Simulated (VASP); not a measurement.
Data:

```
Hf
1.0
    3.18216     0.00000     0.00000
   -1.59108     2.75583     0.00000
    0.00000     0.00000    10.23863
Hf
4
Direct
  0.01086   0.00231   0.99253
  0.00081   0.00242   0.49747
  0.33778   0.67022   0.25433
  0.65055   0.32505   0.75568
```

The numbers are results of PBE GGA, VASP's PBE PAW potentials (set 64) (plane waves; VASP), not measurements. Numerical set-up: 300 eV cut-off, 7×7×2 Γ-centred mesh, Fermi-Dirac smearing of 0.050 eV, potentials Hf_pv.

At this cut-off the stress carries a Pulay error, which pulls relaxed volumes low.

### Question
Which forces act on the atoms, in eV/Å?

### Answer

| atom | Fx | Fy | Fz |
|---|---|---|---|
| Hf1 | -0.101 | -0.039 | 0.538 |
| Hf2 | -0.017 | -0.015 | 0.156 |
| Hf3 | 0.002 | -0.005 | -0.239 |
| Hf4 | 0.116 | 0.060 | -0.455 |

### Question
Give the stress tensor in GPa (positive for a compressed cell).

### Answer

```
 0.87   0.30  -0.17
 0.30   0.50  -0.08
-0.17  -0.08   0.51
```
The pressure is its mean diagonal, 0.63 GPa.

The structure was generated: Hf was put into an ordered model structure, which need not be its known phase. The cell was not relaxed at this level, atoms are displaced from their ideal sites. The k-mesh is coarse (spacing up to 0.33 per Å, 2π included), so the numbers may not be converged in it. VASP warned that the highest band is occupied, so more bands are needed.
